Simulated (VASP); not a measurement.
Set up this calculation in VASP 6.6.1, as the native input.

| Quantity | Value |
| --- | --- |
| Task | single point |
| Functional | PBE |
| Dispersion | D3(BJ) |
| Potentials or basis | VASP PAW PBE potentials, release 64 (Nb_sv, Te) |
| Cutoff | 520 eV |
| k mesh | 15 × 15 × 1 |
| Occupations | gaussian, width 0.1 eV |
| Spin | no spin polarisation |
| Dipole correction | yes |
| Further INCAR settings | ALGO = Fast; EDIFF = 1e-07; NBANDS = 20 |

The structure of NbTe2 lies in POSCAR:

```
NbTe2
1.0
    3.3070000000      0.0000000000      0.0000000000
   -1.6535000000      2.8639460103      0.0000000000
    0.0000000000      0.0000000000     32.0000000000
Nb Te
1 2
Direct
    0.0000000000      0.0000000000      0.5000000000
    0.3333333333      0.6666666667      0.5545781250
    0.6666666667      0.3333333333      0.4454218750
```

The cell was built by a generator and needn't be a form met in nature.

One way to write it, as run:

INCAR

```
  PREC = Accurate
  ENCUT = 520
  EDIFF = 1E-7
  ISMEAR = 0
  SIGMA = 0.1
  LREAL = F
  LASPH = T
  NELM = 100
  ALGO = Fast
  ISIF = 2
  LWAVE = F
  LCHARG = F
  LDIPOL = T
  IDIPOL = 3
  DIPOL = 0.5 0.5 0.500
  GGA = PE
  IVDW = 12
  NBANDS = 20
```

KPOINTS

```
Automatic mesh
0
Gamma
  15 15 1
```

Potentials or basis: VASP PAW PBE potentials, release 64 (Nb_sv, Te).

Command:

```bash
$ cat potpaw_PBE.64/Nb_sv/POTCAR potpaw_PBE.64/Te/POTCAR > POTCAR
$ mpirun -np 1 vasp_std > vasp.out
```

It gave:

```yaml
Largest_force: 4.084 eV/Å
Band_gap_on_the_k_mesh: none (metal or under the smearing width)
Dispersion_energy_per_atom: -0.482 eV
```

It took 5.4 min on 1 thread of AMD EPYC 7R13 Processor (Zen 3), with other jobs on the host, peak memory 0.5 GiB.
